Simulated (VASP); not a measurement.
Computed with PBEsol GGA, VASP's PBE PAW potentials (set 64) (plane waves; VASP 6.6.1). For the alloy's cell: Settings: 400 eV cut-off, 4×4×8 Γ-centred mesh, tetrahedra with Blöchl corrections, potentials In_d P Ga_d.

```tsv
end member	E (eV/atom)	V (Å³/atom)	gap (eV)
GaP (zinc blende)	-4.9607	20.04	1.45
InP (zinc blende)	-4.5780	25.38	0.57
```

An ordered cell with a fraction 0.25 of the second end member relaxes to

Space group Amm2 (No. 38); a = 3.9212 Å, b = 7.8534 Å, c = 11.0984 Å, α = β = γ = 90.00°

```csv
atom,site,symmetry,x,y,z
In,2b,mm2,0.5000,0.5000,0.5007
P,2a,mm2,0.0000,0.0000,0.8641
P,4e,m..,0.5000,0.2603,0.1303
P,2a,mm2,0.0000,0.0000,0.3750
Ga,4d,m..,0.0000,0.2499,0.2498
Ga,2b,mm2,0.5000,0.5000,0.0001
```
(The calculation used a cell of 8 atoms; values per cell refer to that cell.)

Unless said otherwise, spin-orbit coupling is left out, though it shifts the bands of the heavy elements here.

### Question
Estimate the mixing energy, the deviation from a linear volume and the gap.

### Answer
Its energy is -4.8381 eV/atom, so the mixing energy is 27 meV/atom. The volume of 21.36 Å³/atom lies -0.1 % from the linear mean. The gap is 1.04 eV against a linear mean of 1.23 eV, an effective bowing of 1.0 eV for this ordering. This figure mixes different band edges: the gap of GaP is indirect (its direct gap at Γ is 1.83 eV), while those of InP and of this cell are direct at Γ.
